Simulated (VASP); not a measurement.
These are PBEsol GGA, VASP's PBE PAW potentials (set 64) (plane waves; VASP) values and carry that method's errors.

The input files of a VASP run:

**INCAR**
```
# general
SYSTEM               =  GaN
PREC                 =  Accurate
ENCUT                =  620
LREAL                =  F
LASPH                =  T

# electronic loop
EDIFF                =  1E-6
NELM                 =  100
ALGO                 =  Normal
LMAXMIX              =  4

# smearing
ISMEAR               =  0
SIGMA                =  0.05

# functional
GGA                  =  PS

# ions
IBRION               =  2
NSW                  =  30
ISIF                 =  3
EDIFFG               =  -0.01

# output
LWAVE                =  F
LCHARG               =  F

# other
LATTICE_CONSTRAINTS  =  .FALSE. .FALSE. .TRUE.
```

**KPOINTS**
```
Automatic
0
gamma
 5 7 7
```

File POSCAR:
```
GaN
1.0
  4.4057063333   0.0000000000   0.0000000000
  0.0000000000   3.1163465158   0.0000000000
  0.0000000000   0.0000000000   3.2170663170
Ga N
2 2
direct
  0.0026215535   0.0000000000   0.0000000000
  0.5026215535   0.5000000000   0.5000000000
  0.2473784465   0.0000000000   0.5000000000
  0.7473784465   0.5000000000   1.0000000000
```

POTCAR, in this order: Ga_d N (PBE.64 set). Program: vasp_std.

What VASP printed:

File OSZICAR:
```
       N       E                     dE             d eps       ncg     rms          rms(c)
DAV:   1     0.282558103900E+03    0.28256E+03   -0.20555E+04  2286   0.334E+03
DAV:   2     0.700950416331E+01   -0.27555E+03   -0.26662E+03  2316   0.564E+02
DAV:   3    -0.284556787029E+02   -0.35465E+02   -0.34936E+02  2418   0.162E+02
DAV:   4    -0.299199975094E+02   -0.14643E+01   -0.14602E+01  2926   0.353E+01
DAV:   5    -0.299449120677E+02   -0.24915E-01   -0.24900E-01  2476   0.413E+00    0.103E+01
DAV:   6    -0.261696004244E+02    0.37753E+01   -0.13112E+01  3874   0.595E+01    0.307E+00
DAV:   7    -0.262497600658E+02   -0.80160E-01   -0.16683E+00  2190   0.114E+01    0.263E+00
DAV:   8    -0.262293185212E+02    0.20442E-01   -0.32360E-01  3740   0.912E+00    0.103E+00
DAV:   9    -0.262008593877E+02    0.28459E-01   -0.13430E-01  3698   0.656E+00    0.277E-01
DAV:  10    -0.262017862111E+02   -0.92682E-03   -0.72170E-03  2328   0.921E-01    0.111E-01
DAV:  11    -0.262017435110E+02    0.42700E-04   -0.69358E-04  3156   0.557E-01    0.160E-02
DAV:  12    -0.262017484192E+02   -0.49082E-05   -0.15308E-04  2538   0.971E-02    0.122E-02
DAV:  13    -0.262017471100E+02    0.13093E-05   -0.18221E-05  2986   0.904E-02    0.339E-03
DAV:  14    -0.262017472247E+02   -0.11471E-06   -0.21072E-06  1816   0.216E-02
   1 F= -.26201747E+02 E0= -.26201747E+02  d E =-.262017E+02
```

**OUTCAR**
```
------------------------ aborting loop because EDIFF is reached ----------------------------------------
  FORCE on cell =-STRESS in cart. coord.  units (eV):
  Direction    XX          YY          ZZ          XY          YZ          ZX
  --------------------------------------------------------------------------------------
  Total        1.8497876      2.7382817     -0.0168995      0.0000000      0.0000000      0.0000000
  in kB       67.0982443     99.3270195     -0.6130025      0.0000000      0.0000000      0.0000000
  external PRESSURE =      55.2707538 kB  Pullay stress =       0.0000000 kB
  volume of cell :       44.17
      direct lattice vectors                 reciprocal lattice vectors
     4.405706333  0.000000000  0.000000000     0.226978360  0.000000000  0.000000000
     0.000000000  3.116346516  0.000000000     0.000000000  0.320888577  0.000000000
     0.000000000  0.000000000  3.217066317     0.000000000  0.000000000  0.310842209
  FREE ENERGIE OF THE ION-ELECTRON SYSTEM (eV)
  ---------------------------------------------------
  free  energy   TOTEN  =       -26.2017472247 eV

  energy  without entropy=      -26.2017472247  energy(sigma->0) =      -26.20174722

 reached required accuracy - stopping structural energy minimisation
```
(Selected blocks of OUTCAR.)

The compound is GaN in the zinc blende structure, a metastable form; wurtzite is the usual one. This cell is a film held at an in-plane strain of -2 % and -2 %.
